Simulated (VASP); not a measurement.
```
Au16F
1.0
    5.87648     0.00000     0.00000
    0.00000     5.87648     0.00000
    0.00000     0.00000    20.49133
Au F
16 1
Direct
  0.25000   0.25178   0.34871
  0.75000   0.24938   0.34805
  0.25000   0.74822   0.34871
  0.75000   0.75062   0.34805
  0.00189   0.00000   0.44847
  0.49811   0.00000   0.44847
  0.99709   0.50000   0.44932
  0.50291   0.50000   0.44932
  0.25000   0.24760   0.55101
  0.75000   0.24583   0.55067
  0.25000   0.75240   0.55101
  0.75000   0.75417   0.55067
  0.98204   0.00000   0.65281
  0.51796   0.00000   0.65281
  0.99924   0.50000   0.64851
  0.50076   0.50000   0.64851
  0.25000   0.00000   0.72893
```

Computed with PBE GGA, VASP's PBE PAW potentials (set 64) (plane waves; VASP). Numerical set-up: PREC = Normal, 400 eV cut-off, 5×5×1 Γ-centred mesh, first-order Methfessel-Paxton smearing of 0.10 eV, potentials Au F.

Unless said otherwise, spin-orbit coupling is left out, though it shifts the bands of the heavy elements here.

What does the run give for the energy per atom (σ→0), band gap (on the k-mesh) with the smallest direct gap where there is one?

| Property | Value |
|---|---|
| band gap (on the k-mesh) | none (metal, semimetal or under 0.01 eV) |
| energy per atom (σ→0) | -3025 meV/atom |

The cell is a thin slab with vacuum, built from Au (fcc): (100) face, F adsorbed.
